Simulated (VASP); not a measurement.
OSZICAR of a VASP run on SnS₂ (1T layered):

OSZICAR:
```
       N       E                     dE             d eps       ncg     rms          rms(c)
DAV:   1     0.203090333947E+03    0.20309E+03   -0.12729E+04   953   0.177E+03
DAV:   2     0.883389015367E+01   -0.19426E+03   -0.19138E+03  1045   0.410E+02
DAV:   3    -0.129475122039E+02   -0.21781E+02   -0.20750E+02  1203   0.125E+02
DAV:   4    -0.136367318382E+02   -0.68922E+00   -0.68866E+00  1251   0.237E+01
DAV:   5    -0.136543554123E+02   -0.17624E-01   -0.17622E-01  1512   0.370E+00    0.784E+00
DAV:   6    -0.131726878797E+02    0.48167E+00   -0.12903E+00  1421   0.122E+01    0.578E+00
DAV:   7    -0.131563659595E+02    0.16322E-01   -0.25179E-01  1253   0.333E+00    0.208E+00
DAV:   8    -0.131567417217E+02   -0.37576E-03   -0.22338E-02  1229   0.150E+00    0.593E-01
DAV:   9    -0.131572692794E+02   -0.52756E-03   -0.24857E-03  1233   0.415E-01    0.137E-01
DAV:  10    -0.131572811816E+02   -0.11902E-04   -0.30304E-04  1354   0.135E-01    0.709E-02
DAV:  11    -0.131573421259E+02   -0.60944E-04   -0.97244E-05  1125   0.642E-02    0.311E-02
DAV:  12    -0.131573403243E+02    0.18016E-05   -0.43260E-06  1369   0.167E-02    0.163E-02
DAV:  13    -0.131573425433E+02   -0.22189E-05   -0.44926E-06  1110   0.151E-02    0.544E-03
DAV:  14    -0.131573425310E+02    0.12318E-07   -0.11014E-07  1074   0.235E-03
   1 F= -.14083548E+02 E0= -.14083548E+02  d E =-.140835E+02
       N       E                     dE             d eps       ncg     rms          rms(c)
DAV:   1    -0.131705528017E+02   -0.13210E-01   -0.12467E+00   954   0.547E+00    0.550E-01
DAV:   2    -0.131756811106E+02   -0.51283E-02   -0.63867E-02  1199   0.183E+00    0.168E-01
DAV:   3    -0.131753148034E+02    0.36631E-03   -0.12247E-03  1240   0.312E-01    0.114E-01
DAV:   4    -0.131751909543E+02    0.12385E-03   -0.64929E-04  1222   0.215E-01    0.432E-02
DAV:   5    -0.131751934930E+02   -0.25387E-05   -0.10024E-04  1077   0.843E-02    0.266E-02
DAV:   6    -0.131751940364E+02   -0.54339E-06   -0.78279E-06  1386   0.296E-02    0.147E-02
DAV:   7    -0.131751936848E+02    0.35162E-06   -0.30575E-06  1110   0.158E-02    0.679E-03
DAV:   8    -0.131751937754E+02   -0.90636E-07   -0.56751E-07  1221   0.556E-03
   2 F= -.14100888E+02 E0= -.14100888E+02  d E =-.173398E-01
       N       E                     dE             d eps       ncg     rms          rms(c)
DAV:   1    -0.131764206568E+02   -0.12270E-02   -0.23722E+00   952   0.755E+00    0.794E-01
DAV:   2    -0.131863130379E+02   -0.98924E-02   -0.12288E-01  1205   0.253E+00    0.234E-01
DAV:   3    -0.131855831517E+02    0.72989E-03   -0.23238E-03  1247   0.431E-01    0.160E-01
DAV:   4    -0.131853408753E+02    0.24228E-03   -0.13029E-03  1216   0.305E-01    0.598E-02
DAV:   5    -0.131853468857E+02   -0.60104E-05   -0.20530E-04  1089   0.119E-01    0.363E-02
DAV:   6    -0.131853476487E+02   -0.76300E-06   -0.16000E-05  1371   0.417E-02    0.202E-02
DAV:   7    -0.131853468996E+02    0.74909E-06   -0.61086E-06  1100   0.220E-02    0.851E-03
DAV:   8    -0.131853470481E+02   -0.14849E-06   -0.11043E-06  1234   0.776E-03    0.123E-03
DAV:   9    -0.131853469981E+02    0.50035E-07   -0.27440E-07   825   0.337E-03
   3 F= -.14110356E+02 E0= -.14110356E+02  d E =-.268072E-01
       N       E                     dE             d eps       ncg     rms          rms(c)
DAV:   1    -0.132208432853E+02   -0.35496E-01   -0.16149E+00   953   0.903E+00    0.117E+00
DAV:   2    -0.132033975160E+02    0.17446E-01   -0.10509E-01  1155   0.321E+00    0.587E-01
DAV:   3    -0.131951716705E+02    0.82258E-02   -0.14348E-02  1174   0.105E+00    0.325E-01
DAV:   4    -0.131935980777E+02    0.15736E-02   -0.32485E-03  1249   0.701E-01    0.821E-02
DAV:   5    -0.131935510121E+02    0.47066E-04   -0.54655E-04  1449   0.240E-01    0.396E-02
DAV:   6    -0.131935572597E+02   -0.62477E-05   -0.77216E-05  1139   0.887E-02    0.136E-02
DAV:   7    -0.131935593680E+02   -0.21083E-05   -0.81693E-06  1074   0.291E-02    0.811E-03
DAV:   8    -0.131935596629E+02   -0.29490E-06   -0.57207E-07  1261   0.101E-02    0.454E-03
DAV:   9    -0.131935598142E+02   -0.15128E-06   -0.67961E-07  1012   0.570E-03    0.503E-04
DAV:  10    -0.131935598302E+02   -0.16008E-07   -0.46020E-08   679   0.183E-03
   4 F= -.14118398E+02 E0= -.14118398E+02  d E =-.804257E-02
       N       E                     dE             d eps       ncg     rms          rms(c)
DAV:   1    -0.132228377061E+02   -0.29278E-01   -0.15456E+00   953   0.883E+00    0.115E+00
DAV:   2    -0.132058468301E+02    0.16991E-01   -0.10159E-01  1154   0.316E+00    0.574E-01
DAV:   3    -0.131979696826E+02    0.78771E-02   -0.13792E-02  1186   0.103E+00    0.318E-01
DAV:   4    -0.131964447751E+02    0.15249E-02   -0.31174E-03  1244   0.680E-01    0.806E-02
DAV:   5    -0.131963981654E+02    0.46610E-04   -0.53257E-04  1461   0.234E-01    0.385E-02
DAV:   6    -0.131964045897E+02   -0.64243E-05   -0.76285E-05  1179   0.887E-02    0.134E-02
DAV:   7    -0.131964065689E+02   -0.19792E-05   -0.78051E-06  1068   0.293E-02    0.765E-03
DAV:   8    -0.131964068827E+02   -0.31382E-06   -0.58355E-07  1300   0.104E-02    0.441E-03
DAV:   9    -0.131964070482E+02   -0.16551E-06   -0.66230E-07  1024   0.567E-03    0.473E-04
DAV:  10    -0.131964070625E+02   -0.14215E-07   -0.41865E-08   693   0.172E-03
   5 F= -.14121185E+02 E0= -.14121185E+02  d E =-.108288E-01
```

Q: Which electronic solver shows in the log?

A: It is blocked Davidson (ALGO = Normal, or the opening steps of other solvers). The INCAR had ALGO = Normal.

Q: Can the final energy be trusted as converged?

A: The run converged. It stopped with EDIFF = 1E-7, NELM = 100, NSW = 30 and EDIFFG = -0.01 after 5 ionic steps (PBE GGA with D3 dispersion (Becke-Johnson damping), plane waves, VASP's PBE PAW potentials (set 64)).

The compound is SnS2 in the 1T layered structure. This cell is one point of a volume scan, at 1.06 of the reference volume. Symmetry was kept, so distortions that lower it aren't found.
